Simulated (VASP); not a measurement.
# LuPd (Pm-3m) in VASP: further runs

The runs below take LuPd through single point, with r2SCAN.

Program: VASP 6.6.1. These are calculated values, not measurements. Logs are shortened: lines on timing, memory, paths and dates and some standing lists are left out, and cuts for length are marked.

### Step 1. The cell of the first run

It takes space group Pm-3m (No. 221, cubic). Conventional cell: a = 3.371 Å, b = 3.371 Å, c = 3.371 Å, α = 90.00°, β = 90.00°, γ = 90.00°. Pd (site symmetry m-3m) has 8 Lu at 2.92 Å and 6 Pd at 3.37 Å within 3.8 Å. Within 3.8 Å of Lu (site symmetry m-3m) lie 8 Pd at 2.92 Å and 6 Lu at 3.37 Å.

### Step 2. Single point, r2SCAN

POSCAR reads:

```
LuPd
1.0
    3.3713780000      0.0000000000      0.0000000000
    0.0000000000      3.3713780000      0.0000000000
    0.0000000000      0.0000000000      3.3713780000
Pd Lu
1 1
Direct
    0.0000000000      0.0000000000      0.0000000000
    0.5000000000      0.5000000000      0.5000000000
```

INCAR.step1 reads:

```
PREC     = Accurate       # precision mode
ENCUT    = 660            # plane-wave cutoff, eV
ISMEAR   = 1              # smearing method
SIGMA    = 0.1964         # smearing width, eV
LREAL    = False          # projectors in reciprocal space
LASPH    = True           # aspherical terms in the spheres
NELM     = 120            # most SCF steps
NBANDS   = 24             # bands
ISYM     = 0            
GGA      = PE             # functional
ALGO     = Normal         # electronic algorithm
EDIFF    = 1E-5           # SCF threshold, eV
LWAVE    = True           # write WAVECAR
LCHARG   = False          # write CHGCAR
GGA_COMPAT= False
```

INCAR.step2 reads:

```
PREC     = Accurate       # precision mode
ENCUT    = 660            # plane-wave cutoff, eV
EDIFF    = 1E-6           # SCF threshold, eV
ISMEAR   = 1              # smearing method
SIGMA    = 0.1964         # smearing width, eV
LREAL    = False          # projectors in reciprocal space
LASPH    = True           # aspherical terms in the spheres
NELM     = 120            # most SCF steps
ALGO     = Normal         # electronic algorithm
ISIF     = 2              # what is computed and relaxed
LWAVE    = False          # write WAVECAR
LCHARG   = False          # write CHGCAR
METAGGA  = R2SCAN         # meta-GGA
LMIXTAU  = True         
NBANDS   = 24             # bands
ISYM     = 0            
ISTART   = 1            
GGA_COMPAT= False
```

KPOINTS reads:

```
Automatic mesh
0
Gamma
  5 5 5
```

Potentials or basis: VASP PAW PBE potentials, release 64 (Pd, Lu).

Command:

```bash
> cat potpaw_PBE.64/Pd/POTCAR potpaw_PBE.64/Lu/POTCAR > POTCAR
> cp INCAR.step1 INCAR
> mpirun -np 1 vasp_std > vasp.out
> cp INCAR.step2 INCAR
> mpirun -np 1 vasp_std > vasp.out
```

OUTCAR:

```text
PREC = Accurate
   ENCUT = 660
   EDIFF = 1E-6
   ISMEAR = 1
   LREAL = False
   LASPH = True
   NELM = 120
   ISIF = 2
   METAGGA = R2SCAN
   ISYM = 0
   ISTART = 1

 ion  position               nearest neighbor table
   1  0.000  0.000  0.000-   2 2.92   2 2.92   2 2.92   2 2.92   2 2.92   2 2.92   2 2.92   2 2.92

   2  0.500  0.500  0.500-   1 2.92   1 2.92   1 2.92   1 2.92   1 2.92   1 2.92   1 2.92   1 2.92

IMPORTANT INFORMATION: All symmetrisations will be switched off!
NOSYMM: (Re-)initialisation of all symmetry stuff for point group C_1.

----------------------------------------------------------------------------------------

                                     Primitive cell

  volume of cell :      38.3197

  direct lattice vectors                    reciprocal lattice vectors
     3.371378000  0.000000000  0.000000000     0.296614619  0.000000000  0.000000000
     0.000000000  3.371378000  0.000000000     0.000000000  0.296614619  0.000000000
     0.000000000  0.000000000  3.371378000     0.000000000  0.000000000  0.296614619

  length of vectors
     3.371378000  3.371378000  3.371378000     0.296614619  0.296614619  0.296614619

  position of ions in fractional coordinates (direct lattice)
     0.000000000  0.000000000  0.000000000
     0.500000000  0.500000000  0.500000000

  ion indices of the primitive-cell ions
   primitive index   ion index
                 1           1
                 2           2

----------------------------------------------------------------------------------------

 KPOINTS: Automatic mesh

Automatic generation of k-mesh.
 Grid dimensions read from file:
 generate k-points for:    5    5    5

 Generating k-lattice:

  Cartesian coordinates                     Fractional coordinates (reciprocal lattice)
     0.059322924  0.000000000  0.000000000     0.200000000  0.000000000  0.000000000
     0.000000000  0.059322924  0.000000000     0.000000000  0.200000000  0.000000000
     0.000000000  0.000000000  0.059322924     0.000000000  0.000000000  0.200000000

  Length of vectors
     0.059322924  0.059322924  0.059322924

  Shift w.r.t. Gamma in fractional coordinates (k-lattice)
     0.000000000  0.000000000  0.000000000

 Subroutine IBZKPT returns following result:
 ===========================================

 Found     63 irreducible k-points:

 Following reciprocal coordinates:
            Coordinates               Weight
  0.000000  0.000000  0.000000      1.000000
  0.200000  0.000000  0.000000      2.000000
  0.000000  0.200000  0.000000      2.000000
  0.000000  0.000000  0.200000      2.000000
  0.400000  0.000000  0.000000      2.000000
  0.000000  0.400000  0.000000      2.000000
[... 16 lines left out ...]
  0.000000 -0.200000  0.400000      2.000000
  0.400000 -0.200000  0.000000      2.000000
 [... further k-points ...]
   k-points           NKPTS =     63   k-points in BZ     NKDIM =     63   number of bands    NBANDS=     24
   number of dos      NEDOS =    301   number of ions     NIONS =      2
   total plane-waves  NPLWV =  21952
   dimension x,y,z NGX =    28 NGY =   28 NGZ =   28
   dimension x,y,z NGXF=    56 NGYF=   56 NGZF=   56
   ions per type =               1   1
   NGX,Y,Z   is equivalent  to a cutoff of  13.81, 13.81, 13.81 a.u.
   NGXF,Y,Z  is equivalent  to a cutoff of  27.61, 27.61, 27.61 a.u.
 SYSTEM =  unknown system
   PREC   = accura    normal or accurate (medium, high low for compatibility)
   ISTART =      1    job   : 0-new  1-cont  2-samecut
   ICHARG =      0    charge: 1-file 2-atom 10-const
   ISPIN  =      1    spin polarized calculation?
   LNONCOLLINEAR =      F non collinear calculations
   LSORBIT =      F    spin-orbit coupling
   LASPH  =      T    aspherical Exc in radial PAW
   ENCUT  =  660.0 eV  48.51 Ry    6.96 a.u.   7.06  7.06  7.06*2*pi/ulx,y,z
   NELM   =    120;   NELMIN=  2; NELMDL=  0     # of ELM steps
   EDIFF  = 0.1E-05   stopping-criterion for ELM
   LREAL  =      F    real-space projection
   EDIFFG = 0.1E-04   stopping-criterion for IOM
   NSW    =      0    number of steps for IOM
   IBRION =     -1    ionic relax: 0-MD 1-quasi-New 2-CG
   NFREE  =      0    steps in history (QN), initial steepest desc. (CG)
   ISIF   =      2    stress and relaxation
   ISYM   =      0    0-nonsym 1-usesym 2-fastsym
   POTIM  = 0.5000    time-step for ionic-motion
   TEBEG  =    0.0;   TEEND  =   0.0 temperature during run
   PSTRESS=    0.0 pullay stress
   NELECT =      35.0000    total number of electrons
   NUPDOWN=      -1.0000    fix difference up-down
   EMIN   =  10.00;   EMAX   =-10.00  energy-range for DOS
   EFERMI =   0.00;   METHOD = LEGACY
   ISMEAR =     1;   SIGMA  =   0.20  broadening in eV -4-tet -1-fermi 0-gaus
   EFERMI_NEDOS =   21; number of points for ismear=-14 and -15
   IALGO  =     38    algorithm
   IMIX   =      4    mixing-type and parameters
     AMIX     =   0.40;   BMIX     =  1.00
     AMIX_MAG =   1.60;   BMIX_MAG =  1.00
  volume/ion in A,a.u.               =      19.16       129.30
  Fermi-wavevector in a.u.,A,eV,Ry     =   1.588388  3.001619 34.327199  2.522978
  Thomas-Fermi vector in A             =   2.687400
   LORBIT       =      0    0 simple, 1 ext, 2 COOP (PROOUT), +10 PAW based schemes
   METAGGA = R2SCAN    functional components
   LHFCALC =     F    Hartree Fock is set to
   AEXX    =    0.0000 exact exchange contribution
   IVDW    =     0    specifies the selected vdW correction
   LEPSILON=     F    determine dielectric tensor
   LRPA    =     F    only Hartree local field effects (RPA)
 non-spin polarized calculation
 Methfessel and Paxton  Order N= 1 SIGMA  =   0.20
  energy-cutoff  :      660.00
  volume of cell :       38.32
 maximum number of plane-waves:      1481
   NGX = 15   NGY = 15   NGZ = 15

 number of electron      35.0000018 magnetization

 Free energy of the ion-electron system (eV)
  ---------------------------------------------------
  ext. energy  EPLUGINS =         0.00000000
  ---------------------------------------------------
  free energy    TOTEN  =       -62.77611057 eV

  energy without entropy =      -62.77658787  energy(sigma->0) =      -62.77626967

 E-fermi :   6.1818     XC(G=0): -13.3459

 val. band max:        6.1426275999   @ k =  -0.2000   0.2000   0.4000
 cond. band min:       6.5123549507   @ k =   0.2000  -0.4000   0.4000
 fundamental gap:      0.3697273508
 Fermi energy:         6.1817970982

 k-point     1 :       0.0000    0.0000    0.0000
  band No.  band energies     occupation
      1     -51.8240      2.00000
      2     -21.7154      2.00000
      3     -21.7153      2.00000
      4     -21.7153      2.00000
      5      -1.4105      2.00000
      6       0.9675      2.00000
[... 16 lines left out ...]
     23      13.9707      0.00000
     24      13.9707      0.00000

 k-point     2 :       0.2000    0.0000    0.0000
  band No.  band energies     occupation
      1     -51.8187      2.00000
      2     -21.8445      2.00000
      3     -21.7071      2.00000
      4     -21.7071      2.00000
      5      -0.6382      2.00000
      6       0.8322      2.00000
[... 16 lines left out ...]
     23      12.5031      0.00000
     24      16.7778      0.00000

 k-point     3 :       0.0000    0.2000    0.0000
  band No.  band energies     occupation
      1     -51.8187      2.00000
      2     -21.8445      2.00000
      3     -21.7071      2.00000
      4     -21.7071      2.00000
      5      -0.6382      2.00000
      6       0.8322      2.00000
[... 16 lines left out ...]
     23      12.5031      0.00000
     24      16.7778      0.00000

 k-point     4 :       0.0000    0.0000    0.2000
  band No.  band energies     occupation
      1     -51.8187      2.00000
      2     -21.8445      2.00000
      3     -21.7071      2.00000
      4     -21.7071      2.00000
      5      -0.6382      2.00000
      6       0.8322      2.00000
[... 16 lines left out ...]
     23      12.5031      0.00000
     24      16.7778      0.00000

 k-point     5 :       0.4000    0.0000    0.0000
  band No.  band energies     occupation
      1     -51.8102      2.00000
      2     -22.0465      2.00000
      3     -21.6938      2.00000
      4     -21.6938      2.00000
      5       0.7605      2.00000
      6       0.9128      2.00000
[... 16 lines left out ...]
     23      13.0449      0.00000
     24      19.3903      0.00000

 k-point     6 :       0.0000    0.4000    0.0000
  band No.  band energies     occupation
      1     -51.8102      2.00000
      2     -22.0465      2.00000
      3     -21.6938      2.00000
      4     -21.6938      2.00000
      5       0.7605      2.00000
      6       0.9128      2.00000
[... 16 lines left out ...]
     23      13.0449      0.00000
     24      19.3903      0.00000
[... 379 lines left out ...]
 k-point    21 :      -0.2000    0.0000    0.4000
  band No.  band energies     occupation
      1     -51.8054      2.00000
      2     -22.0263      2.00000
      3     -21.8099      2.00000
      4     -21.6814      2.00000
      5       0.8039      2.00000
      6       0.8928      2.00000
[... 16 lines left out ...]
     23      13.3624      0.00000
     24      17.0928      0.00000

 k-point    22 :       0.4000    0.0000    0.2000
  band No.  band energies     occupation
      1     -51.8054      2.00000
      2     -22.0263      2.00000
      3     -21.8099      2.00000
      4     -21.6814      2.00000
      5       0.8039      2.00000
      6       0.8928      2.00000
[... 16 lines left out ...]
     23      13.3624      0.00000
     24      17.0928      0.00000

 k-point    23 :       0.0000   -0.2000    0.4000
  band No.  band energies     occupation
      1     -51.8054      2.00000
      2     -22.0263      2.00000
      3     -21.8099      2.00000
      4     -21.6814      2.00000
      5       0.8039      2.00000
      6       0.8928      2.00000
[... 16 lines left out ...]
     23      13.3624      0.00000
     24      17.0928      0.00000

 k-point    24 :       0.4000   -0.2000    0.0000
  band No.  band energies     occupation
      1     -51.8054      2.00000
      2     -22.0263      2.00000
      3     -21.8099      2.00000
      4     -21.6814      2.00000
      5       0.8039      2.00000
      6       0.8928      2.00000
[... 16 lines left out ...]
     23      13.3624      0.00000
     24      17.0928      0.00000

 [... further k-points ...]

------------------------ aborting loop because EDIFF is reached ----------------------------------------

  FORCE on cell =-STRESS in cart. coord.  units (eV):
  Direction    XX          YY          ZZ          XY          YZ          ZX
  --------------------------------------------------------------------------------------
  -------------------------------------------------------------------------------------
  Total        1.5328671      1.5328664      1.5328644      0.0000007     -0.0000001     -0.0000011
  in kB       64.0903652     64.0903333     64.0902516      0.0000294     -0.0000059     -0.0000455
  external PRESSURE =      64.0903167 kB  Pullay stress =       0.0000000 kB

 VOLUME and BASIS-vectors are now :
 -----------------------------------------------------------------------------
  energy-cutoff  :      660.00
  volume of cell :       38.32
      direct lattice vectors                 reciprocal lattice vectors
     3.371378000  0.000000000  0.000000000     0.296614619  0.000000000  0.000000000
     0.000000000  3.371378000  0.000000000     0.000000000  0.296614619  0.000000000
     0.000000000  0.000000000  3.371378000     0.000000000  0.000000000  0.296614619

 POSITION                                       TOTAL-FORCE (eV/Angst)
 -----------------------------------------------------------------------------------
      0.00000      0.00000      0.00000        -0.000000      0.000000     -0.000000
      1.68569      1.68569      1.68569         0.000000     -0.000000      0.000000
 -----------------------------------------------------------------------------------
    total drift:                                0.000000     -0.000000      0.000001

  FREE ENERGIE OF THE ION-ELECTRON SYSTEM (eV)
  ---------------------------------------------------
  free  energy   TOTEN  =       -62.7761105654 eV

  energy  without entropy=      -62.7765878650  energy(sigma->0) =      -62.77626967
```

It took 10 min on 1 thread of Intel Xeon (Emerald Rapids), shared host; peak memory 0.24 GiB.

What came out:

- Free energy: -62.7761 eV
- Pressure: 6.4 GPa
- Band gap on the k mesh: zero (an odd number of electrons rules out a gap without spin polarisation)

Levels at points of the mesh, in eV from the Fermi level:
```
           k point  band 13  band 14  band 15  band 16  band 17  band 18  band 19  band 20  band 21  band 22
(0.00, 0.00, 0.00)    -5.00    -5.00    -3.14    -3.14    -3.14     1.94     1.94     6.32     6.32     6.32
```

Caveat: the k points lie up to 0.37 Å⁻¹ apart, too coarse for converged energies and pressures of a metal; the PAW data sets were made with another functional, which shifts forces and pressure a little; spin-orbit coupling is left out, which moves the levels of the heavy elements.

### Step 3. Single point, r2SCAN

POSCAR is that of step 2.

INCAR.step1 reads:

```
PREC = Accurate ; ENCUT = 660
ISMEAR = 1 ; SIGMA = 0.1964
LREAL = F ; LASPH = T
NELM = 120 ; NBANDS = 24
GGA = PE ; ALGO = Normal
EDIFF = 1E-5 ; LWAVE = T
LCHARG = F ; GGA_COMPAT = F
```

INCAR.step2 reads:

```
PREC = Accurate ; ENCUT = 660
EDIFF = 1E-6 ; ISMEAR = 1
SIGMA = 0.1964 ; LREAL = F
LASPH = T ; NELM = 120
ALGO = Normal ; ISIF = 2
LWAVE = F ; LCHARG = F
METAGGA = R2SCAN ; LMIXTAU = T
NBANDS = 24 ; ISTART = 1
GGA_COMPAT = F
```

KPOINTS is that of step 2.

Potentials or basis: VASP PAW PBE potentials, release 64 (Pd, Lu).

Command:

```bash
> cat potpaw_PBE.64/Pd/POTCAR potpaw_PBE.64/Lu/POTCAR > POTCAR
> cp INCAR.step1 INCAR
> mpirun -np 1 vasp_std > vasp.out
> cp INCAR.step2 INCAR
> mpirun -np 1 vasp_std > vasp.out
```

Wall time 64 s (1 thread of Intel Xeon (Emerald Rapids), shared host); peak memory 0.19 GiB.

It converged, with:

- Free energy: -62.7761 eV
- Pressure: 6.4 GPa
- Band gap on the k mesh: zero (an odd number of electrons rules out a gap without spin polarisation)

Levels at points of the mesh, in eV from the Fermi level:
```
           k point  band 14  band 15  band 16  band 17  band 18  band 19  band 20  band 21
(0.00, 0.00, 0.00)    -5.00    -3.14    -3.14    -3.14     1.94     1.94     6.32     6.32
```

Caveat: the k points lie up to 0.37 Å⁻¹ apart, too coarse for converged energies and pressures of a metal; the PAW data sets were made with another functional, which shifts forces and pressure a little; spin-orbit coupling is left out, which moves the levels of the heavy elements.

The gap in the log of VASP goes by the Fermi energy; the results here count the filled bands.